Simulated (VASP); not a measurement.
Computed with PBE GGA, VASP's PBE PAW potentials (set 64) (plane waves; VASP).

VASP input:

**INCAR**
```
# general
SYSTEM   =  As
PREC     =  Accurate
ENCUT    =  500
LREAL    =  .FALSE.   # projection in real space or not
LASPH    =  .TRUE.

# electronic loop
EDIFF    =  1E-6   # SCF stop (eV)
NELM     =  100
ALGO     =  Normal   # blocked Davidson
LMAXMIX  =  4

# smearing
ISMEAR   =  1   # Methfessel-Paxton
SIGMA    =  0.1

# functional
GGA      =  PE   # PBE

# ions
IBRION   =  2   # conjugate gradients
NSW      =  40   # most ionic steps
ISIF     =  3
EDIFFG   =  -0.02   # ionic stop
PSTRESS  =  450

# output
LWAVE    =  .FALSE.
LCHARG   =  .FALSE.
```

### POSCAR
```
As
1
    3.0284943777    -1.7497394998    -0.1224944399
    3.0284943777     1.7497394998    -0.1224944399
    2.1346923401     0.0000000000     2.7733437952
As
2
Direct
  0.2502497248   0.2502497248   0.2502497297
  0.7497502752   0.7497502752   0.7497502703
```

File KPOINTS:
```
Automatic mesh
0
Gamma
13 13 13
0 0 0
```

POTCAR, in this order: As (PBE.64 set). Program: vasp_std.

**Question.** Predict the energy per atom (σ→0), band gap (on the k-mesh).

**Answer.** 
* **energy per atom (σ→0)**: -3.998 eV/atom
* **band gap (on the k-mesh)**: none (metal, semimetal or under 0.01 eV)

### OSZICAR
```
...
DAV:   4    -0.802567247052E+01   -0.37613E-02   -0.37587E-02  5793   0.141E+00
DAV:   5    -0.802567757454E+01   -0.51040E-05   -0.51040E-05  4924   0.397E-02    0.493E+00
DAV:   6    -0.800486277184E+01    0.20815E-01   -0.58187E-03  4584   0.612E-01    0.299E+00
DAV:   7    -0.799640328713E+01    0.84595E-02   -0.10897E-02  4342   0.911E-01    0.894E-02
DAV:   8    -0.799643725415E+01   -0.33967E-04   -0.19190E-04  4868   0.108E-01    0.338E-02
DAV:   9    -0.799644969946E+01   -0.12445E-04   -0.27997E-05  4873   0.430E-02    0.878E-03
DAV:  10    -0.799644957541E+01    0.12405E-06   -0.24372E-06  4804   0.115E-02
   1 F= 0.51592052E+00 E0= 0.51606740E+00  d E =0.515921E+00
```

The crystal is As, started from the A7 structure and relaxed first under an external pressure of 45 GPa. There it has become simple cubic to within the relaxation's accuracy, with six nearly equal neighbours per atom. F and E0 in the last line of OSZICAR include the pressure–volume term; the energy per atom doesn't.
